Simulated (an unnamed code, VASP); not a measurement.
# Cross-check of AlAs between VASP and the unnamed code, part 2 of 2

Wanted: the spread between two codes on one cell, functional and k mesh. Of the first pair: The cell is taken from a series of runs on this material, whose earlier steps may have relaxed, scaled, displaced or heated it; both programs get it as it stands.

VASP 6.6.1 and the unnamed code.

So far: Set-up; VASP: relaxation of cell and atoms, PBEsol; the unnamed code: relaxation of cell and atoms, PBEsol; Comparison; the unnamed code: relaxation, PBEsol.

## 6. VASP: single point, PBEsol, pair 2

Level of this step: PBEsol; plane waves and PAW (As, Al) (VASP).

The same cell, functional, mesh and smearing now go to VASP, with its own data sets.

File INCAR:

```
SYSTEM = AlAs
PREC = Accurate
ENCUT = 500
EDIFF = 1E-06
NELM = 120
ISMEAR = -1
SIGMA = 0.02
LREAL = .FALSE.
ALGO = Normal
GGA = PS
NBANDS = 10
LORBIT = 11
LWAVE = .FALSE.
LCHARG = .FALSE.
ISIF = 2
LASPH = .TRUE.
GGA_COMPAT = .FALSE.
EFERMI = MIDGAP
```

File POSCAR:

```
AlAs
1.0
    0.0000000000      2.7803148145      2.7803148145
    2.7803148145      0.0000000000      2.7803148145
    2.7803148145      2.7803148145      0.0000000000
As Al
1 1
Direct
    0.7500000000      0.7500000000      0.7500000000
    0.0000000000      0.0000000000      0.0000000000
```

File KPOINTS:

```
Automatic mesh
0
Gamma
8 8 8
0 0 0
```

The projector-augmented-wave data sets are As and Al (PBE family, release 64).

On the command line:

```bash
$ mpirun -np 1 vasp_std
```

Numbers of over 12 decimals in the logs are rounded to 6 here.

Output:

```text
[banner, memory and clock lines left out]
running    1 mpi-ranks, on    1 nodes
[...]
[... a notice as in an earlier step ...]

 LDA part: xc-table for (Slater+PW92), standard interpolation
 POSCAR, INCAR and KPOINTS ok, starting setup
[...]
entering main loop
       N       E                     dE             d eps       ncg     rms          rms(c)
DAV:   1     0.134240384148E+02    0.13424E+02   -0.30690E+03   588   0.593E+02
DAV:   2    -0.941263596184E+01   -0.22837E+02   -0.21831E+02   736   0.865E+01
DAV:   3    -0.102981626747E+02   -0.88553E+00   -0.88483E+00   750   0.185E+01
DAV:   4    -0.103035426813E+02   -0.53800E-02   -0.53795E-02   680   0.164E+00
[...]
DAV:  10    -0.100193451430E+02   -0.36098E-04   -0.50420E-05   682   0.414E-02    0.728E-03
DAV:  11    -0.100193468134E+02   -0.16703E-05   -0.42067E-06   682   0.112E-02    0.571E-03
DAV:  12    -0.100193465921E+02    0.22128E-06   -0.15021E-06   380   0.551E-03
   1 F= -.10019347E+02 E0= -.10019347E+02  d E =-.817203E-15
```

Parts of OUTCAR (step 6):

```text
  Total        1.4371025      1.4371025      1.4371025      0.0000000     -0.0000000      0.0000000
  in kB       53.5656532     53.5656532     53.5656532      0.0000000     -0.0000000      0.0000000
  external PRESSURE =      53.5656532 kB  Pullay stress =       0.0000000 kB

 POSITION                                       TOTAL-FORCE (eV/Angst)
 -----------------------------------------------------------------------------------
      4.17047      4.17047      4.17047        -0.000000     -0.000000     -0.000000
      0.00000      0.00000      0.00000         0.000000      0.000000      0.000000
 -----------------------------------------------------------------------------------
    total drift:                               -0.000000     -0.000000     -0.000000

  FREE ENERGIE OF THE ION-ELECTRON SYSTEM (eV)
  ---------------------------------------------------
  free  energy   TOTEN  =       -10.0193465921 eV

  energy  without entropy=      -10.0193465921  energy(sigma->0) =      -10.01934659

[... 1 part as in an earlier step ...]

[... 2 further parts left out ...]
[key lines of the parts left out:]
E-fermi :   4.8793
```

The run ends at a pressure of 5.36 GPa.

## 7. Comparison

What differs besides the data sets and the points named for the pairs above, as far as they apply: the data sets hold 18 valence electrons in the unnamed code (on its PAW soft_1 files) and 8 in VASP; the unnamed code's pressure holds a Pulay correction, VASP's none. Total energies have different zeros and are not compared.

The two programs side by side:

```csv
quantity,unnamed code,VASP,difference
pressure (GPa),4.99,5.36,-0.36
gap on the k mesh (eV),1.235,1.221,+0.014
```

A gap on the mesh is an upper bound, since the band edges may lie between its points.

## 8. The unnamed code: relaxation, PBEsol

This run makes the geometry at which the two programs are then compared. The cell compared in this pair holds 39.26 Å³, against 42.98 Å³ for the pair before.

The structure compared here is the end of the unnamed-code relaxation.

File input.yaml:

```yaml
crystal:
  lattice:
    - [0.0, 2.8372334765, 2.8372334765]
    - [2.8372334765, 0.0, 2.8372334765]
    - [2.8372334765, 2.8372334765, 0.0]
  atoms:
    - { symbol: As, position: [0.75, 0.75, 0.75] }
    - { symbol: Al, position: [0.0, 0.0, 0.0] }
kpoints:
  mp_grid: { grid: [8, 8, 8] }
scf:
  occupations: { method: fermi_dirac, width: 0.02 }
hamiltonian:
  xc: pbesol
  pseudopotentials: { kind: paw, paw: { folder: soft_1 }, xc_functional: pbe }
basis:
  ecutwfc: 600
output:
  forces: true
  stress: true
relax:
  f_tol: 0.005
  max_steps: 70
  cell: { stress_tol: 0.02, p_target: 15 }
```

On the command line:

```bash
$ dft run input.yaml --threads 4 --pin off --max-ram 10240MiB --backend cpu --events-out ev --progress --plain --runs-dir out
```

Output:

```text
[...]
Crystal: 2 atoms, lattice volume = 45.679 Å³
Basis set: ecut = 600 eV, 1471 PW (Γ), exchange–correlation on 72×72×72 points (8 copies of the dense FFT grid, shifted against one another)
Bands: 13, of which v1, the nominal top of the filled ones, is band 9 counted from 1 (8 counted from 0)
Symmetry: 24 space group operations
[...]
k-points: 29 of 512 (time reversal used)
[...]
-0.000000      14.999295       0.000000
       -0.000000       0.000000      14.999295
  P = ⅓ Tr σ = 14.9993 GPa (149.993 kbar)
--- Relaxed structure (4 steps of the walk, 4 accepted, 1 SCFs on fresh bases) ---
[...]
cell:  # Å, volume = 39.2646 Å³
    - [0, 2.697681, 2.697681]
    - [2.697681, 0, 2.697681]
    - [2.697681, 2.697681, 0]
  atoms:
    - { symbol: As, position: [0.750000, 0.750000, 0.750000] }
    - { symbol: Al, position: [0, 0, 0] }
[key lines of the parts left out:]
SCF converged after 5 iterations
Free energy (F): -5338.186810 eV
Fermi energy:    8.190276 eV
```

Together with a second run for the bands (not shown), it took 5.8 s on 4 threads of Arm Neoverse V1, shared host.

## 9. VASP: single point, PBEsol, pair 3

The same cell, functional, mesh and smearing now go to VASP, with its own data sets.

INCAR is that of step 6.

File POSCAR:

```
AlAs
1.0
    0.0000000000      2.6976807256      2.6976807256
    2.6976807256      0.0000000000      2.6976807256
    2.6976807256      2.6976807256      0.0000000000
As Al
1 1
Direct
    0.7500000000      0.7500000000      0.7500000000
    0.0000000000      0.0000000000      0.0000000000
```

KPOINTS is that of step 6.

On the command line:

```bash
$ mpirun -np 1 vasp_std
```

Output:

```text
[... set-up lines as in an earlier step ...]
 entering main loop
       N       E                     dE             d eps       ncg     rms          rms(c)
DAV:   1     0.131014748388E+02    0.13101E+02   -0.29176E+03   580   0.578E+02
DAV:   2    -0.918053730431E+01   -0.22282E+02   -0.20983E+02   724   0.900E+01
DAV:   3    -0.100979142481E+02   -0.91738E+00   -0.91536E+00   748   0.191E+01
DAV:   4    -0.101034632532E+02   -0.55490E-02   -0.55486E-02   668   0.172E+00
[...]
DAV:  10    -0.978496044078E+01   -0.20846E-04   -0.36872E-05   698   0.343E-02    0.100E-02
DAV:  11    -0.978496266754E+01   -0.22268E-05   -0.34334E-06   656   0.112E-02    0.680E-03
DAV:  12    -0.978496235679E+01    0.31075E-06   -0.95135E-07   334   0.454E-03
   1 F= -.97849624E+01 E0= -.97849624E+01  d E =-.758979E-13
```

Parts of OUTCAR (step 9):

```text
  Total        3.8092034      3.8092034      3.8092034      0.0000000      0.0000000      0.0000000
  in kB      155.4329561    155.4329561    155.4329561      0.0000000      0.0000000      0.0000000
  external PRESSURE =     155.4329561 kB  Pullay stress =       0.0000000 kB

 POSITION                                       TOTAL-FORCE (eV/Angst)
 -----------------------------------------------------------------------------------
      4.04652      4.04652      4.04652         0.000000      0.000000      0.000000
      0.00000      0.00000      0.00000        -0.000000     -0.000000     -0.000000
 -----------------------------------------------------------------------------------
    total drift:                               -0.000000     -0.000000     -0.000000

  FREE ENERGIE OF THE ION-ELECTRON SYSTEM (eV)
  ---------------------------------------------------
  free  energy   TOTEN  =        -9.7849623568 eV

  energy  without entropy=       -9.7849623568  energy(sigma->0) =       -9.78496236

[... 1 part as in an earlier step ...]

[... 2 further parts left out ...]
[key lines of the parts left out:]
E-fermi :   5.6307
```

The run ends at a pressure of 15.54 GPa.

## 10. Comparison

What differs besides the data sets and the points named for the pairs above, as far as they apply: the data sets hold 18 valence electrons in the unnamed code (on its PAW soft_1 files) and 8 in VASP. Total energies have different zeros and are not compared.

The two programs side by side:

```csv
quantity,unnamed code,VASP,difference
pressure (GPa),15.00,15.54,-0.54
gap on the k mesh (eV),1.052,1.033,+0.019
```

A gap on the mesh is an upper bound, since the band edges may lie between its points.

## 11. What came out

| Property | Result |
| --- | --- |
| difference in volume (relaxation of cell and atoms, PBEsol) | -0.38 % |
| difference in gap on the k mesh (single point, PBEsol, pair 2) | 0.014 eV |
| difference in gap on the k mesh (single point, PBEsol, pair 3) | 0.019 eV |
| difference in pressure (single point, PBEsol, pair 3) | -0.54 GPa |

**Reading.** The difference in pressure is -0.54 GPa (single point, PBEsol, pair 3), within the 1 GPa picked in this series as the mark of a large difference. The data sets hold unlike numbers of valence electrons (18 in the unnamed code and 8 in VASP), so part of the differences may come from the potentials. 4 further pairs of this series are not shown here. How closely two codes agree says nothing of how well the functional describes the real material.

[Lines on the potential files, build, host, timing and source positions are cut from VASP's logs without a mark.]

[Logs are printed without paths, hosts, clocks, repeated set-up lines and the standing remarks that a program may print on its own settings, such as how far it seeks lower states.]

[Hosts, paths, dates, database ids (printed as entryN), source tags and the programs' standing remarks are cut or masked in the printed files.]

[VASP runs that did not converge can be left out without a line of their own.]
